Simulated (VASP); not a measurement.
EuMo:

```xyz
2
Lattice="3.5314 0.0000 0.0000 0.0000 3.5314 0.0000 0.0000 0.0000 3.5314" Properties=species:S:1:pos:R:3 pbc="T T T"
Eu    1.7657    1.7657    1.7657
Mo    0.0000    0.0000    0.0000
```

The cell was built by a generator and needn't be a form met in nature.

```yaml
Program: VASP 6.6.1
Task: relaxation of cell and atoms
Functional: PBEsol
Potentials_or_basis: VASP PAW PBE potentials, release 64 (Eu, Mo_sv)
Cutoff: 600 eV
k_mesh: 6 × 6 × 6
Occupations: fermi-dirac, width 0.05 eV
Spin: collinear spin, ferromagnetic start
Starting_moments: "[7.0, 1.0] μB"
```

At the start: pressure -5.5 GPa; volume 22.02 Å³/atom.

Problem. How do energy, volume and symmetry change on relaxing?

Solution. Over 3 steps the energy falls by 32.2 meV/atom and the volume is 20.30 Å³/atom (-7.8 %); space group Pm-3m (No. 221, to 0.05 Å); moment 5.90 μB per cell.

Step by step:
```tsv
step	energy change (eV)	largest force (eV/Å)	pressure (GPa)	volume (Å³)
1	0.0000	0.0000	-5.46	44.04
2	-0.0546	0.0000	2.76	39.43
3	-0.0645	0.0000	0.03	40.61
```

Final structure:
```
Eu Mo
1.0
     3.43715    0.00000    0.00000
     0.00000    3.43715    0.00000
     0.00000    0.00000    3.43715
Eu Mo
1 1
Direct
  0.50000 0.50000 0.50000
  0.00000 0.00000 0.00000
```

Caveat: the PAW data sets were made with another functional, which shifts forces and pressure a little; without U or exact exchange the f levels are misplaced, which can close gaps and shift moments and volumes.

The PBEsol cell relaxation behind this (2 atoms in its input) needed 3.6 min (wall time) on one MPI rank of AMD EPYC 9R45 (Zen 5). Launch command: `mpirun -np 1 vasp_std > vasp.out`. The host was shared with other jobs.
